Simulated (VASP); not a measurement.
# LiGa3 (Fm-3m) in VASP: a series of runs

LiGa3 is run at these levels: PBEsol+D4; tasks: single point.

All numbers are computed with VASP 6.6.1; they aren't measurements. Logs are shortened: lines on timing, memory, paths and dates and some standing lists are left out, and cuts for length are marked.

### 1 The cell of the first run

It takes space group Fm-3m (No. 225, cubic). The conventional cell has a = 5.654 Å, b = 5.654 Å, c = 5.654 Å, α = 90.00°, β = 90.00°, γ = 90.00°. Within 3.2 Å of Li (site symmetry m-3m) lie 14 Ga at 2.45 to 2.83 Å. Ga (site symmetry m-3m) has 8 Ga at 2.45 Å and 6 Li at 2.83 Å within 3.2 Å. Within 3.2 Å of Ga (site symmetry -43m) lie 4 Li at 2.45 Å and 10 Ga at 2.45 to 2.83 Å.

### 2 Single point, PBEsol+D4

INCAR reads:

```
SYSTEM = LiGa3
PREC     = Accurate       ! precision mode
ENCUT    = 750            ! plane-wave cutoff, eV
EDIFF    = 1E-6           ! SCF threshold, eV
ISMEAR   = 0              ! smearing method
SIGMA    = 0.05           ! smearing width, eV
LREAL    = .False.        ! projectors in reciprocal space
LASPH    = .True.         ! aspherical terms in the spheres
NELM     = 120            ! most SCF steps
ALGO     = Normal         ! electronic algorithm
ISIF     = 2              ! what is computed and relaxed
LWAVE    = .False.        ! write WAVECAR
LCHARG   = .False.        ! write CHGCAR
GGA      = PS             ! functional
IVDW     = 13             ! dispersion correction
NBANDS   = 29             ! bands
GGA_COMPAT= .False.
```

KPOINTS reads:

```
regular mesh
0
Gamma
  6 6 6
  0 0 0
```

POSCAR reads:

```
LiGa3
1.0
    0.0000000000      2.8271455135      2.8271455135
    2.8271455135      0.0000000000      2.8271455135
    2.8271455135      2.8271455135      0.0000000000
Li Ga
1 3
Direct
    0.0000000000      0.0000000000      0.0000000000
    0.5000000000      0.5000000000      0.5000000000
    0.2500000000      0.2500000000      0.2500000000
    0.7500000000      0.7500000000      0.7500000000
```

Potentials or basis: VASP PAW PBE potentials, release 64 (Li_sv, Ga_d).

Run with:

```
$ cat potpaw_PBE.64/Li_sv/POTCAR potpaw_PBE.64/Ga_d/POTCAR > POTCAR
$ mpirun -np 1 vasp_std > vasp.out
```

OUTCAR:

```text
SYSTEM = LiGa3
   PREC = Accurate
   ENCUT = 750
   EDIFF = 1E-6
   ISMEAR = 0
   LREAL = .False.
   LASPH = .True.
   NELM = 120
   ISIF = 2
   GGA = PS
   IVDW = 13

 ion  position               nearest neighbor table
   1  0.000  0.000  0.000-   3 2.45   4 2.45   4 2.45   4 2.45   4 2.45   3 2.45   3 2.45   3 2.45

   2  0.500  0.500  0.500-   3 2.45   4 2.45   3 2.45   3 2.45   3 2.45   4 2.45   4 2.45   4 2.45

   3  0.250  0.250  0.250-   1 2.45   2 2.45   1 2.45   1 2.45   1 2.45   2 2.45   2 2.45   2 2.45
                             4 2.83   4 2.83   4 2.83   4 2.83   4 2.83   4 2.83
   4  0.750  0.750  0.750-   1 2.45   2 2.45   2 2.45   2 2.45   2 2.45   1 2.45   1 2.45   1 2.45
                             3 2.83   3 2.83   3 2.83   3 2.83   3 2.83   3 2.83

  LATTYP: Found a face centered cubic cell.
 ALAT       =     5.6542910270

  Lattice vectors:

 A1 = (   0.0000000000,   2.8271455135,   2.8271455135)
 A2 = (   2.8271455135,   0.0000000000,   2.8271455135)
 A3 = (   2.8271455135,   2.8271455135,   0.0000000000)

Analysis of symmetry for initial positions (statically):
=====================================================================
 Subroutine PRICEL returns:
 Original cell was already a primitive cell.

 Routine SETGRP: Setting up the symmetry group for a
 face centered cubic supercell.

 Subroutine GETGRP returns: Found 48 space group operations
 (whereof 48 operations were pure point group operations)
 out of a pool of 48 trial point group operations.

The static configuration has the point symmetry O_h .

Analysis of symmetry for dynamics (positions and initial velocities):
=====================================================================
 Subroutine PRICEL returns:
 Original cell was already a primitive cell.

 Routine SETGRP: Setting up the symmetry group for a
 face centered cubic supercell.

 Subroutine GETGRP returns: Found 48 space group operations
 (whereof 48 operations were pure point group operations)
 out of a pool of 48 trial point group operations.

The dynamic configuration has the point symmetry O_h .

 Subroutine INISYM returns: Found 48 space group operations
 (whereof 48 operations are pure point group operations),
 and found     1 'primitive' translations

----------------------------------------------------------------------------------------

                                     Primitive cell

  volume of cell :      45.1933

  direct lattice vectors                    reciprocal lattice vectors
[... 83 lines left out ...]
   LREAL  =      F    real-space projection
   EDIFFG = 0.1E-04   stopping-criterion for IOM
   NSW    =      0    number of steps for IOM
   IBRION =     -1    ionic relax: 0-MD 1-quasi-New 2-CG
   NFREE  =      0    steps in history (QN), initial steepest desc. (CG)
   ISIF   =      2    stress and relaxation
   ISYM   =      2    0-nonsym 1-usesym 2-fastsym
   POTIM  = 0.5000    time-step for ionic-motion
   TEBEG  =    0.0;   TEEND  =   0.0 temperature during run
   PSTRESS=    0.0 pullay stress
   NELECT =      42.0000    total number of electrons
   NUPDOWN=      -1.0000    fix difference up-down
   EMIN   =  10.00;   EMAX   =-10.00  energy-range for DOS
   EFERMI =   0.00;   METHOD = LEGACY
   ISMEAR =     0;   SIGMA  =   0.05  broadening in eV -4-tet -1-fermi 0-gaus
   EFERMI_NEDOS =   21; number of points for ismear=-14 and -15
   IALGO  =     38    algorithm
   IMIX   =      4    mixing-type and parameters
     AMIX     =   0.40;   BMIX     =  1.00
     AMIX_MAG =   1.60;   BMIX_MAG =  1.00
  volume/ion in A,a.u.               =      11.30        76.24
  Fermi-wavevector in a.u.,A,eV,Ry     =   1.597594  3.019015 34.726241  2.552307
  Thomas-Fermi vector in A             =   2.695176
   LORBIT       =      0    0 simple, 1 ext, 2 COOP (PROOUT), +10 PAW based schemes
   GGA     = PS    functional components
   LHFCALC =     F    Hartree Fock is set to
   AEXX    =    0.0000 exact exchange contribution
   IVDW    =    13    specifies the selected vdW correction
   LEPSILON=     F    determine dielectric tensor
   LRPA    =     F    only Hartree local field effects (RPA)
 non-spin polarized calculation
 Gauss-broadening in eV      SIGMA  =   0.05
  energy-cutoff  :      750.00
  volume of cell :       45.19
 maximum number of plane-waves:      2126
   NGX = 17   NGY = 17   NGZ = 17

 number of electron      41.9999992 magnetization

 Free energy of the ion-electron system (eV)
  ---------------------------------------------------
  ext. energy  EPLUGINS =         0.00000000
  ---------------------------------------------------
  free energy    TOTEN  =       -10.29868050 eV

  energy without entropy =      -10.29693560  energy(sigma->0) =      -10.29780805

 E-fermi :   9.7015     XC(G=0): -12.7830

 val. band max:        9.6579431299   @ k =   0.3333   0.0000   0.0000
 cond. band min:       9.7513899193   @ k =   0.3333   0.3333   0.0000
 fundamental gap:      0.0934467894
 Fermi energy:         9.7014901265

 k-point     1 :       0.0000    0.0000    0.0000
  band No.  band energies     occupation
      1     -36.8376      2.00000
      2      -6.6319      2.00000
      3      -6.6319      2.00000
      4      -6.4732      2.00000
      5      -6.4732      2.00000
      6      -6.4732      2.00000
[... 501 lines left out ...]
     28      20.0018      0.00000
     29      21.2724      0.00000

------------------------ aborting loop because EDIFF is reached ----------------------------------------

  DFT-D4 for vdW energy calculation

  Edisp (eV):   -1.16443

  FORCE on cell =-STRESS in cart. coord.  units (eV):
  Direction    XX          YY          ZZ          XY          YZ          ZX
  --------------------------------------------------------------------------------------
  -------------------------------------------------------------------------------------
  Total      12.61776    12.61776    12.61776     0.00000     0.00000    -0.00000
  in kB     447.32021   447.32021   447.32021     0.00000     0.00000    -0.00000
  external pressure =      447.32 kB  Pullay stress =        0.00 kB

 VOLUME and BASIS-vectors are now :
 -----------------------------------------------------------------------------
  energy-cutoff  :      750.00
  volume of cell :       45.19
      direct lattice vectors                 reciprocal lattice vectors
     0.000000000  2.827145514  2.827145514    -0.176856832  0.176856832  0.176856832
     2.827145514  0.000000000  2.827145514     0.176856832 -0.176856832  0.176856832
     2.827145514  2.827145514  0.000000000     0.176856832  0.176856832 -0.176856832

 POSITION                                       TOTAL-FORCE (eV/Angst)
 -----------------------------------------------------------------------------------
      0.00000      0.00000      0.00000        -0.000000      0.000000     -0.000000
      2.82715      2.82715      2.82715        -0.000000      0.000000     -0.000000
      1.41357      1.41357      1.41357        -0.000000     -0.000000     -0.000000
      4.24072      4.24072      4.24072         0.000000     -0.000000      0.000000
 -----------------------------------------------------------------------------------
    total drift:                                0.000000      0.000000      0.000000

  FREE ENERGIE OF THE ION-ELECTRON SYSTEM (eV)
  ---------------------------------------------------
  free  energy   TOTEN  =       -11.4631110836 eV

  energy  without entropy=      -11.4613661835  energy(sigma->0) =      -11.46223863
```

OSZICAR:

```text
N       E                     dE             d eps       ncg     rms          rms(c)
DAV:   1     0.309288313934E+03    0.30929E+03   -0.24336E+04  1013   0.359E+03
DAV:   2     0.267974424892E+02   -0.28249E+03   -0.27447E+03   933   0.593E+02
DAV:   3    -0.902818285061E+01   -0.35826E+02   -0.35204E+02  1083   0.160E+02
DAV:   4    -0.106341779081E+02   -0.16060E+01   -0.15750E+01  1359   0.306E+01
DAV:   5    -0.107014120487E+02   -0.67234E-01   -0.67140E-01  1225   0.492E+00    0.337E+00
DAV:   6    -0.103767655603E+02    0.32465E+00   -0.55838E-01  1281   0.149E+01    0.147E+00
DAV:   7    -0.103086935039E+02    0.68072E-01   -0.11642E-01  1237   0.543E+00    0.399E-01
DAV:   8    -0.102989837665E+02    0.97097E-02   -0.15226E-02  1314   0.462E+00    0.109E-01
DAV:   9    -0.102986161059E+02    0.36766E-03   -0.39368E-03  1398   0.106E+00    0.467E-02
DAV:  10    -0.102986704761E+02   -0.54370E-04   -0.37347E-04  1540   0.689E-01    0.955E-03
DAV:  11    -0.102986779787E+02   -0.75027E-05   -0.15113E-04  1299   0.248E-01    0.424E-03
DAV:  12    -0.102986805554E+02   -0.25767E-05   -0.23031E-05  1067   0.592E-02    0.264E-03
DAV:  13    -0.102986804998E+02    0.55637E-07   -0.12281E-06   709   0.118E-02
   1 F= -.11463111E+02 E0= -.11462239E+02  d E =-.174490E-02
```

Wall time 19 s (1 thread of AMD EPYC 9R45 (Zen 5), shared host); peak memory 0.18 GiB.

What came out:

* Free energy: -11.4631 eV
* Pressure: 44.7 GPa
* Band gap on the k mesh: zero (bands 21 and 22 overlap by 0.87 eV)
* Dispersion energy per atom: -0.291 eV

Caveat: the cell stands under pressure; the PAW data sets were made with another functional, which shifts forces and pressure a little.

### 3 Single point, PBEsol+D4

This run uses another cell than the first one, of 12.19 Å³/atom.

INCAR reads:

```
  PREC = Accurate
  ENCUT = 750
  EDIFF = 1E-6
  ISMEAR = 0
  SIGMA = 0.05
  LREAL = F
  LASPH = T
  NELM = 120
  ALGO = Normal
  ISIF = 2
  LWAVE = F
  LCHARG = T
  GGA = PS
  IVDW = 13
  LELF = T
  LVHAR = T
  NBANDS = 29
  GGA_COMPAT = F
```

KPOINTS reads:

```
regular mesh
0
Gamma
  6 6 6
```

POSCAR reads:

```
LiGa3
1.0
    0.0000000000      2.8998446166      2.8998446166
    2.8998446166      0.0000000000      2.8998446166
    2.8998446166      2.8998446166      0.0000000000
Li Ga
1 3
Direct
    0.0000000000      0.0000000000      0.0000000000
    0.5000000000      0.5000000000      0.5000000000
    0.2500000000      0.2500000000      0.2500000000
    0.7500000000      0.7500000000      0.7500000000
```

Potentials or basis: VASP PAW PBE potentials, release 64 (Li_sv, Ga_d).

Run with:

```
$ cat potpaw_PBE.64/Li_sv/POTCAR potpaw_PBE.64/Ga_d/POTCAR > POTCAR
$ mpirun -np 1 vasp_std > vasp.out
```

Run time: 29 s. Hardware: 1 thread of AMD EPYC 9R45 (Zen 5), shared host; peak memory 0.21 GiB.

Results (log left out):

```yaml
Free_energy: -12.2873 eV
Pressure: 29.8 GPa
Band_gap_on_the_k_mesh: zero (bands 21 and 22 overlap by 0.67 eV)
Dispersion_energy_per_atom: -0.272 eV
```

Levels at points of the mesh, in eV from the Fermi level:
| k point | band 17 | band 18 | band 19 | band 20 | band 21 | band 22 | band 23 | band 24 | band 25 | band 26 |
| --- | --- | --- | --- | --- | --- | --- | --- | --- | --- | --- |
| (0.00, 0.00, 0.00) | -13.57 | -0.52 | -0.52 | -0.52 | -0.39 | 0.23 | 0.23 | 0.23 | 2.56 | 3.08 |
| (0.50, 0.00, 0.00) | -10.83 | -9.48 | -2.00 | -2.00 | -1.34 | -0.62 | -0.62 | 2.26 | 7.77 | 7.77 |
| (0.50, 0.50, 0.00) | -9.51 | -8.86 | -5.20 | -5.20 | -4.56 | -0.34 | 7.41 | 7.41 | 8.20 | 8.20 |

Caveat: the cell stands under pressure; the PAW data sets were made with another functional, which shifts forces and pressure a little.

The gap in the log of VASP goes by the Fermi energy; the results here count the filled bands.